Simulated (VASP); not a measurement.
# ThGe2 (P6/mmm) in VASP: further runs

The runs below take ThGe2 through relaxation of shape and atoms at fixed volume, single point, with PBE.

Everything below comes from runs of VASP 6.6.1. Logs are shortened: lines on timing, memory, paths and dates and some standing lists are left out, and cuts for length are marked.

### 1 The crystal as given

The structure is hexagonal, space group P6/mmm (No. 191). Conventional cell: a = 4.454 Å, b = 4.454 Å, c = 4.036 Å, α = 90.00°, β = 90.00°, γ = 120.00°. Th (site symmetry 6/mmm) is surrounded by 12 Ge at 3.27 Å. Around Ge (site symmetry -6m2) lie 3 Ge at 2.57 Å.

The cell comes from a database or a generator and needn't be the stable form of this composition.

### 2 Relaxation of shape and atoms at fixed volume, PBE

INCAR reads:

```
SYSTEM = ThGe2
PREC = Accurate ; ENCUT = 600
EDIFF = 1E-6 ; ISMEAR = 0
SIGMA = 0.05 ; LREAL = .FALSE.
LASPH = .TRUE. ; NELM = 100
ALGO = Normal ; ISIF = 4
LWAVE = .FALSE. ; LCHARG = .FALSE.
GGA = PE ; IBRION = 2
NSW = 60 ; EDIFFG = -0.01
```

KPOINTS reads:

```
regular mesh
0
G
  10 10 8
  0 0 0
```

POSCAR reads:

```
ThGe2
1.0
    4.4544166708      0.0000000000      0.0000000000
   -2.2272083354      3.8576379959      0.0000000000
    0.0000000000      0.0000000000      4.0362925518
Th Ge
1 2
Direct
    0.0000000000      0.0000000000      0.0000000000
    0.3333333333      0.6666666667      0.5000000000
    0.6666666667      0.3333333333      0.5000000000
```

Potentials or basis: VASP PAW PBE potentials, release 64 (Th, Ge_d).

Started as:

```
$ cat potpaw_PBE.64/Th/POTCAR potpaw_PBE.64/Ge_d/POTCAR > POTCAR
$ mpirun -np 1 vasp_std > vasp.out
```

OUTCAR:

```text
SYSTEM = ThGe2
   PREC = Accurate
   ENCUT = 600
   EDIFF = 1E-6
   ISMEAR = 0
   LREAL = .FALSE.
   LASPH = .TRUE.
   NELM = 100
   ISIF = 4
   GGA = PE
   IBRION = 2
   NSW = 60
   EDIFFG = -0.01

 ion  position               nearest neighbor table
   1  0.000  0.000  0.000-   2 3.27   3 3.27   2 3.27   3 3.27   2 3.27   2 3.27   3 3.27   3 3.27
                             3 3.27   3 3.27   2 3.27   2 3.27
   2  0.333  0.667  0.500-   3 2.57   3 2.57   3 2.57   1 3.27   1 3.27   1 3.27   1 3.27   1 3.27
                             1 3.27
   3  0.667  0.333  0.500-   2 2.57   2 2.57   2 2.57   1 3.27   1 3.27   1 3.27   1 3.27   1 3.27
                             1 3.27

  LATTYP: Found a hexagonal cell.
 ALAT       =     4.4544166708
 C/A-ratio  =     0.9061326881

  Lattice vectors:

 A1 = (   4.4544166708,   0.0000000000,   0.0000000000)
 A2 = (  -2.2272083354,   3.8576379959,   0.0000000000)
 A3 = (   0.0000000000,   0.0000000000,   4.0362925518)

Analysis of symmetry for initial positions (statically):
=====================================================================
 Subroutine PRICEL returns:
 Original cell was already a primitive cell.

 Routine SETGRP: Setting up the symmetry group for a
 hexagonal supercell.

 Subroutine GETGRP returns: Found 24 space group operations
 (whereof 24 operations were pure point group operations)
 out of a pool of 24 trial point group operations.

The static configuration has the point symmetry D_6h.

Analysis of symmetry for dynamics (positions and initial velocities):
=====================================================================
 Subroutine PRICEL returns:
 Original cell was already a primitive cell.

 Routine SETGRP: Setting up the symmetry group for a
 hexagonal supercell.

 Subroutine GETGRP returns: Found 24 space group operations
 (whereof 24 operations were pure point group operations)
 out of a pool of 24 trial point group operations.

The dynamic configuration has the point symmetry D_6h.

 Subroutine INISYM returns: Found 24 space group operations
 (whereof 24 operations are pure point group operations),
 and found     1 'primitive' translations

----------------------------------------------------------------------------------------

                                     Primitive cell

  volume of cell :      69.3577

  direct lattice vectors                    reciprocal lattice vectors
     4.454416671  0.000000000  0.000000000     0.224496286  0.129612991  0.000000000
    -2.227208335  3.857637996  0.000000000     0.000000000  0.259225983  0.000000000
     0.000000000  0.000000000  4.036292552     0.000000000  0.000000000  0.247752111

  length of vectors
     4.454416671  4.454416671  4.036292552     0.259225983  0.259225983  0.247752111

  position of ions in fractional coordinates (direct lattice)
     0.000000000  0.000000000  0.000000000
     0.333333333  0.666666667  0.500000000
     0.666666667  0.333333333  0.500000000

  ion indices of the primitive-cell ions
   primitive index   ion index
                 1           1
                 2           2
                 3           3

----------------------------------------------------------------------------------------

 KPOINTS: regular mesh

Automatic generation of k-mesh.
 Grid dimensions read from file:
 generate k-points for:   10   10    8

 Generating k-lattice:
[... 61 lines left out ...]
   NELM   =    100;   NELMIN=  2; NELMDL= -5     # of ELM steps
   EDIFF  = 0.1E-05   stopping-criterion for ELM
   LREAL  =      F    real-space projection
   EDIFFG = -.1E-01   stopping-criterion for IOM
   NSW    =     60    number of steps for IOM
   IBRION =      2    ionic relax: 0-MD 1-quasi-New 2-CG
   NFREE  =      1    steps in history (QN), initial steepest desc. (CG)
   ISIF   =      4    stress and relaxation
   ISYM   =      2    0-nonsym 1-usesym 2-fastsym
   POTIM  = 0.5000    time-step for ionic-motion
   TEBEG  =    0.0;   TEEND  =   0.0 temperature during run
   PSTRESS=    0.0 pullay stress
   NELECT =      40.0000    total number of electrons
   NUPDOWN=      -1.0000    fix difference up-down
   EMIN   =  10.00;   EMAX   =-10.00  energy-range for DOS
   EFERMI =   0.00;   METHOD = LEGACY
   ISMEAR =     0;   SIGMA  =   0.05  broadening in eV -4-tet -1-fermi 0-gaus
   EFERMI_NEDOS =   21; number of points for ismear=-14 and -15
   IALGO  =     38    algorithm
   IMIX   =      4    mixing-type and parameters
     AMIX     =   0.40;   BMIX     =  1.00
     AMIX_MAG =   1.60;   BMIX_MAG =  1.00
  volume/ion in A,a.u.               =      23.12       156.02
  Fermi-wavevector in a.u.,A,eV,Ry     =   1.362688  2.575107 25.264921  1.856919
  Thomas-Fermi vector in A             =   2.489156
   LORBIT       =      0    0 simple, 1 ext, 2 COOP (PROOUT), +10 PAW based schemes
   GGA     = PE    functional components
   LHFCALC =     F    Hartree Fock is set to
   AEXX    =    0.0000 exact exchange contribution
   IVDW    =     0    specifies the selected vdW correction
   LEPSILON=     F    determine dielectric tensor
   LRPA    =     F    only Hartree local field effects (RPA)
 conjugate gradient relaxation of ions
 non-spin polarized calculation
 Gauss-broadening in eV      SIGMA  =   0.05
  energy-cutoff  :      600.00
  volume of cell :       69.36
 maximum number of plane-waves:      2334
 NGX is ok and might be reduce to    36
   NGX = 17   NGY = 17   NGZ = 17

--------------------------------------- Ionic step        1  -------------------------------------------

 number of electron      39.9999995 magnetization

 Free energy of the ion-electron system (eV)
  ---------------------------------------------------
  ext. energy  EPLUGINS =         0.00000000
  ---------------------------------------------------
  free energy    TOTEN  =       -18.02701676 eV

  energy without entropy =      -18.02341401  energy(sigma->0) =      -18.02521539

------------------------ aborting loop because EDIFF is reached ----------------------------------------

  FORCE on cell =-STRESS in cart. coord.  units (eV):
  Direction    XX          YY          ZZ          XY          YZ          ZX
  --------------------------------------------------------------------------------------
  -------------------------------------------------------------------------------------
  Total       -0.0693529     -0.0693529     -0.1189065      0.0000000      0.0000000      0.0000000
  in kB       -1.6020662     -1.6020662     -2.7467639      0.0000000      0.0000000      0.0000000
  external PRESSURE =      -1.9836321 kB  Pullay stress =       0.0000000 kB

 VOLUME and BASIS-vectors are now :
 -----------------------------------------------------------------------------
  energy-cutoff  :      600.00
  volume of cell :       69.36
      direct lattice vectors                 reciprocal lattice vectors
     4.454416671  0.000000000  0.000000000     0.224496286  0.129612991  0.000000000
    -2.227208335  3.857637996  0.000000000     0.000000000  0.259225983  0.000000000
     0.000000000  0.000000000  4.036292552     0.000000000  0.000000000  0.247752111

 POSITION                                       TOTAL-FORCE (eV/Angst)
 -----------------------------------------------------------------------------------
      0.00000      0.00000      0.00000         0.000000     -0.000000     -0.000000
     -0.00000      2.57176      2.01815        -0.000000     -0.000000      0.000000
      2.22721      1.28588      2.01815         0.000000      0.000000     -0.000000
 -----------------------------------------------------------------------------------
    total drift:                                0.000000      0.000000     -0.000000

  FREE ENERGIE OF THE ION-ELECTRON SYSTEM (eV)
  ---------------------------------------------------
  free  energy   TOTEN  =       -18.0270167628 eV

  energy  without entropy=      -18.0234140109  energy(sigma->0) =      -18.02521539

--------------------------------------- Ionic step        2  -------------------------------------------

 number of electron      39.9999995 magnetization

 Free energy of the ion-electron system (eV)
  ---------------------------------------------------
  ext. energy  EPLUGINS =         0.00000000
  ---------------------------------------------------
  free energy    TOTEN  =       -18.02703615 eV

  energy without entropy =      -18.02345421  energy(sigma->0) =      -18.02524518

 E-fermi :   7.3871     XC(G=0): -11.0800

 val. band max:        7.3735153214   @ k =   0.1000   0.1000   0.5000
 cond. band min:       7.3890804686   @ k =   0.2000   0.0000   0.3750
 fundamental gap:      0.0155651472
 Fermi energy:         7.3870792746

 k-point     1 :       0.0000    0.0000    0.0000
  band No.  band energies     occupation
      1     -32.5556      2.00000
      2     -17.0712      2.00000
      3     -17.0712      2.00000
      4     -17.0145      2.00000
      5     -17.0008      2.00000
      6     -17.0008      2.00000
[... 637 lines left out ...]
     23       9.2879      0.00000
     24       9.3701      0.00000

 [... further k-points ...]

------------------------ aborting loop because EDIFF is reached ----------------------------------------

  FORCE on cell =-STRESS in cart. coord.  units (eV):
  Direction    XX          YY          ZZ          XY          YZ          ZX
  --------------------------------------------------------------------------------------
  -------------------------------------------------------------------------------------
  Total       -0.0753339     -0.0753339     -0.1013804      0.0000000      0.0000000      0.0000000
  in kB       -1.7402271     -1.7402271     -2.3419063      0.0000000      0.0000000      0.0000000
  external PRESSURE =      -1.9407869 kB  Pullay stress =       0.0000000 kB

 VOLUME and BASIS-vectors are now :
 -----------------------------------------------------------------------------
  energy-cutoff  :      600.00
  volume of cell :       69.36
      direct lattice vectors                 reciprocal lattice vectors
     4.455600176  0.000000000  0.000000000     0.224436655  0.129578563 -0.000000000
    -2.227800088  3.858662941 -0.000000000     0.000000000  0.259157127 -0.000000000
     0.000000000  0.000000000  4.034148581     0.000000000  0.000000000  0.247883780

 POSITION                                       TOTAL-FORCE (eV/Angst)
 -----------------------------------------------------------------------------------
      2.22780      3.85866      4.03415         0.000000      0.000000      0.000000
     -0.00000      2.57244      2.01707        -0.000000      0.000000     -0.000000
      2.22780      1.28622      2.01707         0.000000     -0.000000      0.000000
 -----------------------------------------------------------------------------------
    total drift:                                0.000000      0.000000     -0.000000

  FREE ENERGIE OF THE ION-ELECTRON SYSTEM (eV)
  ---------------------------------------------------
  free  energy   TOTEN  =       -18.0270361468 eV

  energy  without entropy=      -18.0234542062  energy(sigma->0) =      -18.02524518

 reached required accuracy - stopping structural energy minimisation
```

Run time: 80 s. Hardware: 1 thread of AMD EPYC 9R45 (Zen 5), shared host; peak memory 0.29 GiB.

What came out:

```
Free energy               : -18.0270 eV
Energy gained by relaxing : 0.0 meV/atom
Ionic steps               : 2
Pressure after relaxing   : -0.2 GPa
Band gap on the k mesh    : none (metal or under the smearing width)
```

Final structure:
```cif
data_structure
_symmetry_space_group_name_H-M 'P 1'
_symmetry_Int_Tables_number 1
_cell_length_a 4.4556
_cell_length_b 4.4556
_cell_length_c 4.0341
_cell_angle_alpha 90.000
_cell_angle_beta 90.000
_cell_angle_gamma 120.000
_cell_volume 69.36
loop_
_atom_site_label
_atom_site_type_symbol
_atom_site_fract_x
_atom_site_fract_y
_atom_site_fract_z
_atom_site_occupancy
Th1 Th 0.00000 0.00000 0.00000 1
Ge1 Ge 0.33333 0.66667 0.50000 1
Ge2 Ge 0.66667 0.33333 0.50000 1
```

Levels at points of the mesh, in eV from the Fermi level:
| k point | band 18 | band 19 | band 20 | band 21 | band 22 | band 23 |
| --- | --- | --- | --- | --- | --- | --- |
| (0.00, 0.00, 0.00) | -3.33 | -1.39 | -1.34 | 0.55 | 0.55 | 1.76 |
| (0.50, 0.00, 0.00) | -2.84 | -1.91 | 0.26 | 1.14 | 1.55 | 1.92 |
| (0.00, 0.00, 0.50) | -2.45 | -2.45 | -1.28 | -1.28 | 0.04 | 0.43 |
| (0.50, 0.00, 0.50) | -3.27 | -2.03 | -0.12 | 1.61 | 1.61 | 1.74 |

Caveat: spin-orbit coupling is left out, which moves the levels of the heavy elements.

### 3 Single point, PBE

This run uses another cell than the first one, of 23.05 Å³/atom, 0.997 times its volume.

INCAR reads:

```
SYSTEM = ThGe2
ALGO = Normal
EDIFF = 1E-6
ENCUT = 520
GGA = PE
ISIF = 2
ISMEAR = 0
LASPH = .TRUE.
LCHARG = .FALSE.
LREAL = .FALSE.
LWAVE = .FALSE.
NBANDS = 27
NELM = 80
PREC = Accurate
SIGMA = 0.05
```

KPOINTS reads:

```
k-points
0
G
  10 10 8
  0 0 0
```

POSCAR reads:

```
ThGe2
1.0
    4.4497780043      0.0000000000      0.0000000000
   -2.2248890021      3.8536207929      0.0000000000
    0.0000000000      0.0000000000      4.0320893045
Th Ge
1 2
Direct
    0.0000000000      0.0000000000      0.0000000000
    0.3333333333      0.6666666667      0.5000000000
    0.6666666667      0.3333333333      0.5000000000
```

Potentials or basis: VASP PAW PBE potentials, release 64 (Th, Ge_d).

Started as:

```
$ cat potpaw_PBE.64/Th/POTCAR potpaw_PBE.64/Ge_d/POTCAR > POTCAR
$ mpirun -np 1 vasp_std > vasp.out
```

Run time: 60 s. Hardware: 1 thread of AMD EPYC 9R45 (Zen 5), shared host; peak memory 0.26 GiB.

Results (log left out):

* Free energy: -18.0269 eV
* Pressure: 0.1 GPa
* Band gap on the k mesh: none (metal or under the smearing width)

Stress tensor (GPa, compression positive):
```
0.13 0.00 0.00
0.00 0.13 0.00
0.00 0.00 0.00
```

Levels at points of the mesh, in eV from the Fermi level:
```csv
k point,band 16,band 17,band 18,band 19,band 20,band 21,band 22,band 23,band 24,band 25
"(0.00, 0.00, 0.00)",-3.93,-3.34,-3.34,-1.40,-1.35,0.55,0.55,1.77,1.77,2.31
"(0.50, 0.00, 0.00)",-8.79,-3.25,-2.85,-1.92,0.26,1.15,1.55,1.93,1.99,2.07
"(0.00, 0.00, 0.50)",-5.39,-3.05,-2.46,-2.46,-1.28,-1.28,0.04,0.43,0.43,1.48
"(0.50, 0.00, 0.50)",-7.64,-4.31,-3.28,-2.03,-0.12,1.61,1.62,1.75,2.13,2.15
```

Caveat: spin-orbit coupling is left out, which moves the levels of the heavy elements.

### 4 Single point, PBE

This run uses another cell than the first one, of 23.30 Å³/atom, 1.008 times its volume.

INCAR reads:

```
ALGO = Normal ; EDIFF = 1E-7
ENCUT = 520 ; GGA = PE
ISIF = 2 ; ISMEAR = 0
LASPH = True ; LCHARG = False
LREAL = False ; LWAVE = False
NBANDS = 27 ; NELM = 80
PREC = Accurate ; SIGMA = 0.05
```

KPOINTS reads:

```
k-points
0
Gamma
  6 6 4
```

POSCAR reads:

```
ThGe2
1.0
    4.4661427090      0.0000000000      0.0000000000
   -2.2330713545      3.8677930429      0.0000000000
    0.0000000000      0.0000000000      4.0469178984
Th Ge
1 2
Direct
    0.0000000000      0.0000000000      0.0000000000
    0.3333333333      0.6666666667      0.5000000000
    0.6666666667      0.3333333333      0.5000000000
```

Started as:

```
$ cat potpaw_PBE.64/Th/POTCAR potpaw_PBE.64/Ge_d/POTCAR > POTCAR
$ mpirun -np 1 vasp_std > vasp.out
```

Wall time 44 s (1 thread of Intel Xeon 6975P-C (Granite Rapids), shared host); peak memory 0.21 GiB.

The run converged. Its results:

| Quantity | Value |
| --- | --- |
| Free energy | -17.9798 eV |
| Pressure | -0.8 GPa |
| Band gap on the k mesh | none (metal or under the smearing width) |

Stress tensor (GPa, compression positive):
```
-0.88  0.00  0.00
 0.00 -0.88  0.00
 0.00  0.00 -0.64
```

Levels at points of the mesh, in eV from the Fermi level:
| k point | band 16 | band 17 | band 18 | band 19 | band 20 | band 21 | band 22 | band 23 | band 24 | band 25 |
| --- | --- | --- | --- | --- | --- | --- | --- | --- | --- | --- |
| (0.00, 0.00, 0.00) | -3.86 | -3.20 | -3.20 | -1.27 | -1.25 | 0.66 | 0.66 | 1.84 | 1.84 | 2.36 |
| (0.50, 0.00, 0.00) | -8.63 | -3.11 | -2.70 | -1.80 | 0.35 | 1.24 | 1.63 | 1.98 | 2.05 | 2.15 |
| (0.00, 0.00, 0.50) | -5.27 | -3.00 | -2.31 | -2.31 | -1.14 | -1.14 | 0.12 | 0.51 | 0.51 | 1.57 |
| (0.50, 0.00, 0.50) | -7.51 | -4.14 | -3.17 | -1.96 | -0.02 | 1.68 | 1.70 | 1.83 | 2.18 | 2.22 |

Caveat: the k mesh is coarse (spacing up to 0.39 Å⁻¹), so the values aren't converged; spin-orbit coupling is left out, which moves the levels of the heavy elements.

### 5 The runs side by side

```csv
task,cell,k mesh,cutoff (eV),mesh quality,gap on the mesh (eV),pressure (GPa)
relaxation of shape and atoms at fixed volume,relaxed at fixed volume,10 × 10 × 8,600,not flagged,none,-0.2
single point,"P6/mmm, 23.05 Å³/atom",10 × 10 × 8,520,not flagged,none,0.1
single point,"P6/mmm, 23.3 Å³/atom",6 × 6 × 4,520,coarse,none,-0.8
```

Alike in all rows: level PBE; potentials or basis VASP PAW PBE potentials, release 64 (Th, Ge_d); no spin polarisation; smearing gaussian 0.05 eV.

Caveats: some runs use coarse meshes; spin-orbit coupling is left out, which moves the levels of the heavy elements.

Total energies depend on the potentials used, so only differences within one code and one set of settings carry meaning.
